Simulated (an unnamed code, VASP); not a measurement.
**ZnRe (Re-Zn stack, (111) layers): VASP beside the unnamed code**

One calculation is typed for both programs; each brings its own data sets. How far apart do they land? The cell is taken from a series of runs on this material, whose earlier steps may have relaxed, scaled, displaced or heated it; both programs get it as it stands.

Method: plane waves, with VASP 6.6.1 beside it; PBE, in the unnamed code.

### Step 1. Starting point

The cell holds 2 atoms: 1 Re and 1 Zn. Cell: a = 2.628 Å, b = 2.628 Å, c = 28.333 Å, α = 90.0°, β = 90.0°, γ = 120.0°. It derives from ZnRe. Vacuum lies along c.

Structure file:

```cif
data_structure
_symmetry_space_group_name_H-M 'P 1'
_symmetry_Int_Tables_number 1
_cell_length_a 2.6284
_cell_length_b 2.6284
_cell_length_c 28.3331
_cell_angle_alpha 90.000
_cell_angle_beta 90.000
_cell_angle_gamma 120.000
_cell_volume 169.52
loop_
_atom_site_label
_atom_site_type_symbol
_atom_site_fract_x
_atom_site_fract_y
_atom_site_fract_z
_atom_site_occupancy
Re1 Re 0.00000 0.00000 0.19294 1
Zn2 Zn 0.33333 0.66667 0.27529 1
```

### Step 2. VASP: zone-centre phonons, PBE

Second derivatives magnify differences that forces hide, and they need a tight electronic threshold.

Lines of VASP's logs that name or quote its potential files are left out.

INCAR reads:

```
SYSTEM = ZnRe
PREC = Accurate
ENCUT = 600
EDIFF = 1E-08
NELM = 120
ISMEAR = 1
SIGMA = 0.2
LREAL = .FALSE.
ALGO = Normal
GGA = PE
NBANDS = 15
LASPH = .TRUE.
LORBIT = 11
LWAVE = .FALSE.
LCHARG = .FALSE.
ISIF = 2
IBRION = 8
GGA_COMPAT = .FALSE.
NELMDL = -8
KPAR = 2
```

POSCAR reads:

```
ZnRe
1.0
    2.6284267277      0.0000000000      0.0000000000
   -1.3142133638      2.2762843181      0.0000000000
    0.0000000000      0.0000000000     28.3331198725
Re Zn
1 1
Direct
    0.0000000000      0.0000000000      0.1929430343
    0.3333333333      0.6666666667      0.2752920228
```

KPOINTS reads:

```
Automatic mesh
0
Gamma
8 8 1
0 0 0
```

PAW data sets: Re and Zn (PBE family, release 64).

Launch:

```sh
> mpirun -np 2 vasp_std
```

Numbers of over 12 decimals in the logs are rounded to 6 here.

Log:

```text
[banner, memory and clock lines left out]
running    2 mpi-ranks, on    1 nodes
 distrk:  each k-point on    1 cores,    2 groups
 distr:  one band on    1 cores,    1 groups

 POSCAR found type information on POSCAR ReZn
 POSCAR found :  2 types and       2 ions
 LDA part: xc-table for (Slater+PW92), standard interpolation
 POSCAR, INCAR and KPOINTS ok, starting setup
 FFT: planning ... GRIDC
 FFT: planning ... GRID_SOFT
 FFT: planning ... GRID
 WAVECAR not read
 entering main loop
       N       E                     dE             d eps       ncg     rms          rms(c)
DAV:   1     0.825426931217E+02    0.82543E+02   -0.78965E+03   434   0.112E+03
DAV:   2    -0.768286597368E+01   -0.90226E+02   -0.85776E+02   457   0.247E+02
DAV:   3    -0.125243270994E+02   -0.48415E+01   -0.46180E+01   469   0.664E+01
DAV:   4    -0.126606575843E+02   -0.13633E+00   -0.13612E+00   422   0.844E+00
DAV:   5    -0.126634016521E+02   -0.27441E-02   -0.27441E-02   500   0.134E+00
DAV:   6    -0.126634615223E+02   -0.59870E-04   -0.59867E-04   391   0.201E-01
DAV:   7    -0.126634633718E+02   -0.18495E-05   -0.18495E-05   500   0.314E-02
DAV:   8    -0.126634634291E+02   -0.57267E-07   -0.56998E-07   358   0.359E-03    0.246E+01
DAV:   9    -0.119752981709E+02    0.68817E+00   -0.16036E+00   492   0.367E+01    0.111E+01
DAV:  10    -0.119692154814E+02    0.60827E-02   -0.17828E+00   498   0.293E+01    0.213E+00
DAV:  11    -0.118412992576E+02    0.12792E+00   -0.14219E+00   513   0.268E+01    0.129E+00
DAV:  12    -0.118092272400E+02    0.32072E-01   -0.99722E-02   447   0.518E+00    0.362E-01
DAV:  13    -0.118079033687E+02    0.13239E-02   -0.19079E-02   542   0.201E+00    0.902E-02
DAV:  14    -0.118075543154E+02    0.34905E-03   -0.29281E-03   452   0.824E-01    0.504E-02
[...]
DAV:  23    -0.118076294282E+02   -0.16679E-05   -0.48305E-08   335   0.104E-03    0.604E-04
DAV:  24    -0.118076297911E+02   -0.36283E-06   -0.54546E-09   298   0.130E-03    0.154E-04
DAV:  25    -0.118076303815E+02   -0.59044E-06   -0.15368E-08   300   0.882E-04    0.200E-04
DAV:  26    -0.118076306242E+02   -0.24264E-06   -0.40230E-09   262   0.590E-04    0.755E-05
DAV:  27    -0.118076307821E+02   -0.15798E-06   -0.36893E-09   312   0.531E-04    0.999E-05
DAV:  28    -0.118076308294E+02   -0.47228E-07   -0.11105E-09   283   0.447E-04    0.763E-05
DAV:  29    -0.118076308530E+02   -0.23652E-07   -0.69195E-10   283   0.335E-04    0.332E-05
DAV:  30    -0.118076308617E+02   -0.87157E-08   -0.34208E-10   276   0.314E-04
   1 F= -.11807631E+02 E0= -.11803816E+02  d E =-.114431E-01
 Linear response reoptimize wavefunctions to high precision
DAV:   1    -0.118076308652E+02   -0.34652E-08   -0.38022E-10   327   0.257E-04
DAV:   2    -0.118076308651E+02    0.10368E-09   -0.18374E-10   227   0.198E-04
DAV:   3    -0.118076308651E+02   -0.43656E-10   -0.12389E-10   304   0.164E-04
 Linear response DOF=           4
 Linear response progress:
  Degree of freedom:   1/  4
       N       E                     dE             d eps       ncg     rms          rms(c)
RMM:   1    -0.749178583481E-01   -0.74918E-01   -0.39901E+00  1040   0.109E+02
RMM:   2    -0.142441137086E+00   -0.67523E-01   -0.76118E-02  2272   0.172E+00    0.135E-01
RMM:   3    -0.141562354296E+00    0.87878E-03   -0.14548E-03  2351   0.264E-01    0.884E-02
RMM:   4    -0.140607395976E+00    0.95496E-03   -0.97540E-04  2266   0.224E-01    0.192E-02
RMM:   5    -0.140633877922E+00   -0.26482E-04   -0.34619E-05  2423   0.455E-02    0.117E-02
RMM:   6    -0.140622969714E+00    0.10908E-04   -0.51195E-06  2283   0.215E-02    0.331E-03
RMM:   7    -0.140619254699E+00    0.37150E-05   -0.10060E-06  2495   0.786E-03    0.634E-04
RMM:   8    -0.140619218948E+00    0.35751E-07   -0.13799E-07  2517   0.225E-03    0.394E-04
RMM:   9    -0.140619362267E+00   -0.14332E-06   -0.38452E-08  2548   0.969E-04    0.578E-05
RMM:  10    -0.140619498852E+00   -0.13658E-06   -0.56775E-09  2575   0.357E-04    0.412E-05
RMM:  11    -0.140619532808E+00   -0.33956E-07   -0.16595E-09  2530   0.141E-04    0.318E-05
RMM:  12    -0.140619549225E+00   -0.16417E-07   -0.43357E-10  2436   0.796E-05    0.975E-06
RMM:  13    -0.140619546595E+00    0.26298E-08   -0.72882E-11  2512   0.371E-05    0.224E-06
 first order change of Fermi-energy   0.53940E-03
 force on displaced ion       1 direction 1 :  -0.683   0.000   0.001
 Linear response progress:
  Degree of freedom:   2/  4
       N       E                     dE             d eps       ncg     rms          rms(c)
RMM:   1    -0.152504257465E+00   -0.15250E+00   -0.57579E+00   307   0.124E+02
RMM:   2    -0.227059927104E+00   -0.74556E-01   -0.73969E-02   669   0.187E+00    0.204E-01
RMM:   3    -0.227526467721E+00   -0.46654E-03   -0.23147E-03   738   0.335E-01    0.130E-01
RMM:   4    -0.227405167935E+00    0.12130E-03   -0.28871E-04   633   0.195E-01    0.562E-02
RMM:   5    -0.227514916167E+00   -0.10975E-03   -0.11354E-04   656   0.169E-01    0.229E-02
RMM:   6    -0.227553275011E+00   -0.38359E-04   -0.50164E-05   695   0.527E-02    0.135E-02
RMM:   7    -0.227540514833E+00    0.12760E-04   -0.27417E-06   752   0.126E-02    0.893E-03
RMM:   8    -0.227510197760E+00    0.30317E-04   -0.92421E-07   707   0.110E-02    0.110E-03
RMM:   9    -0.227505160044E+00    0.50377E-05   -0.13556E-07   709   0.316E-03    0.581E-04
RMM:  10    -0.227504827617E+00    0.33243E-06   -0.13568E-08   681   0.138E-03    0.198E-04
RMM:  11    -0.227503058249E+00    0.17694E-05   -0.30570E-08   727   0.726E-04    0.113E-04
RMM:  12    -0.227501756644E+00    0.13016E-05   -0.22979E-08   746   0.463E-04    0.769E-05
RMM:  13    -0.227500646981E+00    0.11097E-05   -0.97966E-09   695   0.275E-04    0.365E-05
RMM:  14    -0.227500518997E+00    0.12798E-06   -0.47890E-09   710   0.161E-04    0.249E-05
RMM:  15    -0.227500651408E+00   -0.13241E-06   -0.32855E-09   742   0.106E-04    0.861E-06
RMM:  16    -0.227500668091E+00   -0.16683E-07   -0.80464E-10   744   0.521E-05    0.908E-06
RMM:  17    -0.227500581545E+00    0.86546E-07   -0.58050E-10   719   0.518E-05    0.728E-06
RMM:  18    -0.227500605871E+00   -0.24326E-07   -0.10256E-10   724   0.250E-05    0.176E-06
RMM:  19    -0.227500591588E+00    0.14282E-07    0.47635E-12   728   0.145E-05    0.110E-06
RMM:  20    -0.227500597142E+00   -0.55531E-08   -0.50606E-11   722   0.997E-06    0.507E-07
 first order change of Fermi-energy   0.70057E+00
 force on displaced ion       1 direction 3 :  -0.000   0.000  -3.213
 Linear response progress:
  Degree of freedom:   3/  4
       N       E                     dE             d eps       ncg     rms          rms(c)
RMM:   1    -0.199817278083E+00   -0.19982E+00    0.55602E-03  1759   0.271E+00
RMM:   2    -0.200158522632E+00   -0.34124E-03   -0.34169E-03  1852   0.639E-01    0.451E-02
RMM:   3    -0.199803426065E+00    0.35510E-03   -0.11992E-04  2039   0.108E-01    0.273E-02
RMM:   4    -0.199337235406E+00    0.46619E-03   -0.35896E-05  2224   0.473E-02    0.302E-03
RMM:   5    -0.199339739231E+00   -0.25038E-05   -0.12139E-06  2138   0.797E-03    0.150E-03
RMM:   6    -0.199331621511E+00    0.81177E-05   -0.21213E-07  2288   0.319E-03    0.294E-04
RMM:   7    -0.199331362252E+00    0.25926E-06   -0.38003E-08  2366   0.781E-04    0.113E-04
RMM:   8    -0.199331167848E+00    0.19440E-06   -0.73003E-09  2338   0.349E-04    0.339E-05
RMM:   9    -0.199331086219E+00    0.81630E-07    0.75974E-10  2260   0.139E-04    0.192E-05
RMM:  10    -0.199330967803E+00    0.11842E-06   -0.53923E-10  2312   0.601E-05    0.535E-06
RMM:  11    -0.199330967630E+00    0.17317E-09   -0.59898E-09  2295   0.248E-05    0.146E-06
 first order change of Fermi-energy   0.34479E-04
 force on displaced ion       2 direction 1 :  -0.703   0.000   0.000
 Linear response progress:
  Degree of freedom:   4/  4
       N       E                     dE             d eps       ncg     rms          rms(c)
RMM:   1    -0.235865376267E+00   -0.23587E+00   -0.10835E-02   417   0.742E+00
RMM:   2    -0.236499054730E+00   -0.63368E-03   -0.12965E-02   583   0.117E+00    0.159E-01
RMM:   3    -0.236886029525E+00   -0.38697E-03   -0.76186E-04   544   0.304E-01    0.146E-01
RMM:   4    -0.236576222211E+00    0.30981E-03   -0.98791E-05   553   0.152E-01    0.709E-02
RMM:   5    -0.236567322663E+00    0.88995E-05   -0.51935E-05   613   0.691E-02    0.891E-03
RMM:   6    -0.236562502846E+00    0.48198E-05   -0.53681E-06   645   0.265E-02    0.252E-03
RMM:   7    -0.236558570179E+00    0.39327E-05   -0.10268E-06   622   0.871E-03    0.184E-03
RMM:   8    -0.236559645352E+00   -0.10752E-05   -0.35935E-07   653   0.377E-03    0.806E-04
RMM:   9    -0.236560096135E+00   -0.45078E-06   -0.60696E-08   673   0.141E-03    0.237E-04
RMM:  10    -0.236558582357E+00    0.15138E-05   -0.16626E-08   691   0.572E-04    0.139E-04
RMM:  11    -0.236557275692E+00    0.13067E-05   -0.40185E-08   665   0.490E-04    0.816E-05
RMM:  12    -0.236557468004E+00   -0.19231E-06   -0.19090E-08   629   0.395E-04    0.500E-05
RMM:  13    -0.236557595223E+00   -0.12722E-06   -0.11160E-08   676   0.216E-04    0.278E-05
RMM:  14    -0.236557584412E+00    0.10811E-07   -0.31452E-09   706   0.899E-05    0.130E-05
RMM:  15    -0.236557591184E+00   -0.67721E-08   -0.15379E-09   640   0.671E-05    0.945E-06
 first order change of Fermi-energy  -0.70147E+00
 force on displaced ion       2 direction 3 :   0.000   0.000  -3.215
 Linear response finished
```

OUTCAR, selected parts (step 2):

```text
ion  position               nearest neighbor table
   1  0.000  0.000  0.193-   2 2.78   2 2.78   2 2.78
   2  0.333  0.667  0.275-   1 2.78   1 2.78   1 2.78

  LATTYP: Found a hexagonal cell.
 ALAT       =     2.6284267277
 C/A-ratio  =    10.7794977025

 Subroutine GETGRP returns: Found  6 space group operations
 (whereof  6 operations were pure point group operations)

The static configuration has the point symmetry C_3v.

 Found     10 irreducible k-points:

   k-points           NKPTS =     10   k-points in BZ     NKDIM =     10   number of bands    NBANDS=     15

   dimension x,y,z NGX =    24 NGY =   24 NGZ =  240
   dimension x,y,z NGXF=    48 NGYF=   48 NGZF=  480

   ENCUT  =  600.0 eV  44.10 Ry    6.64 a.u.   5.25  5.25 56.59*2*pi/ulx,y,z

   NELECT =      19.0000    total number of electrons

 k-points in reciprocal lattice and weights: Automatic mesh
   0.00000000  0.00000000  0.00000000       0.016
   0.12500000  0.00000000  0.00000000       0.094
   0.25000000  0.00000000  0.00000000       0.094
   0.37500000 -0.00000000  0.00000000       0.094
   0.50000000  0.00000000  0.00000000       0.047
   0.12500000  0.12500000  0.00000000       0.094
   0.25000000  0.12500000  0.00000000       0.188
   0.37500000  0.12500000  0.00000000       0.188
   0.25000000  0.25000000  0.00000000       0.094
   0.37500000  0.25000000  0.00000000       0.094

 average (electrostatic) potential at core
       1 -50.6683       2 -42.9732

  Total       -0.4631086     -0.4631086      0.4725916     -0.0000000     -0.0000000     -0.0000000
  in kB       -4.3770014     -4.3770014      4.4666285     -0.0000000     -0.0000000     -0.0000000
  external PRESSURE =      -1.4291248 kB  Pullay stress =       0.0000000 kB

  energy-cutoff  :      600.00
  volume of cell :      169.52
      direct lattice vectors                 reciprocal lattice vectors
     2.628426728  0.000000000  0.000000000     0.380455726  0.219656216  0.000000000
    -1.314213364  2.276284318  0.000000000     0.000000000  0.439312432  0.000000000
     0.000000000  0.000000000 28.333119872     0.000000000  0.000000000  0.035294384

 POSITION                                       TOTAL-FORCE (eV/Angst)
 -----------------------------------------------------------------------------------
      0.00000      0.00000      5.46668         0.000000      0.000000     -0.206850
     -0.00000      1.51752      7.79988        -0.000000      0.000000      0.206850
 -----------------------------------------------------------------------------------
    total drift:                                0.000000      0.000000     -0.000268

 Eigenvectors and eigenvalues of the dynamical matrix
 ----------------------------------------------------

   1 f  =    4.029034 THz    25.315168 2PiTHz  134.394110 cm-1    16.662738 meV
             X         Y         Z           dx          dy          dz
      0.000000  0.000000  5.466678     0.000000    0.000000   -0.509661
     -0.000000  1.517523  7.799882     0.000000    0.000000    0.860375

   2 f  =    1.877680 THz    11.797809 2PiTHz   62.632649 cm-1     7.765455 meV
             X         Y         Z           dx          dy          dz
      0.000000  0.000000  5.466678     0.482261    0.147318   -0.000000
     -0.000000  1.517523  7.799882    -0.825878   -0.252284    0.000000

   3 f  =    1.877680 THz    11.797809 2PiTHz   62.632649 cm-1     7.765455 meV
             X         Y         Z           dx          dy          dz
      0.000000  0.000000  5.466678    -0.147318    0.482261    0.000000
     -0.000000  1.517523  7.799882     0.252284   -0.825878    0.000000

   4 f/i=    0.000668 THz     0.004198 2PiTHz    0.022285 cm-1     0.002763 meV
             X         Y         Z           dx          dy          dz
      0.000000  0.000000  5.466678     0.000000    0.000000    0.860375
     -0.000000  1.517523  7.799882    -0.000000    0.000000    0.509661

   5 f/i=    0.012076 THz     0.075878 2PiTHz    0.402822 cm-1     0.049944 meV
             X         Y         Z           dx          dy          dz
      0.000000  0.000000  5.466678     0.239566   -0.829656    0.000000
     -0.000000  1.517523  7.799882     0.139892   -0.484467    0.000000

   6 f/i=    0.012076 THz     0.075878 2PiTHz    0.402822 cm-1     0.049944 meV
             X         Y         Z           dx          dy          dz
      0.000000  0.000000  5.466678     0.829656    0.239566    0.000000
     -0.000000  1.517523  7.799882     0.484467    0.139892    0.000000

 ELASTIC MODULI CONTR FROM IONIC RELAXATION (kBar)
 Direction    XX          YY          ZZ          XY          YZ          ZX
 --------------------------------------------------------------------------------
 XX        -163.9704   -151.3284   -155.6358     -0.0000    -23.8327      0.0000
 YY        -151.3284   -163.9704   -155.6358     -0.0000     23.8327     -0.0000
 ZZ        -155.6358   -155.6358   -153.6479     -0.0000     -0.0000      0.0000
 XY          -0.0000     -0.0000     -0.0000     -6.3210      0.0000      2.1641
 YZ         -23.8327     23.8327     -0.0000      0.0000    -89.8588      0.0000
 ZX           0.0000     -0.0000      0.0000      2.1641      0.0000     -0.7409
 --------------------------------------------------------------------------------
```

This run has no spin polarisation. Its electron count is odd, so without a moment it is a metal by construction. Energies printed during the response cycles are not total energies of the cell. The data set Re keeps the semicore shell frozen, which is cheaper and a little less accurate.

[end of part 1 of 2]

[Lines on the potential files, build, host, timing and source positions are cut from VASP's logs without a mark.]

[Logs are printed without paths, hosts, clocks, repeated set-up lines and the standing remarks that a program may print on its own settings, such as how far it seeks lower states.]

[Hosts, paths, dates, database ids (printed as entryN), source tags and the programs' standing remarks are cut or masked in the printed files.]

[VASP runs that did not converge can be left out without a line of their own.]
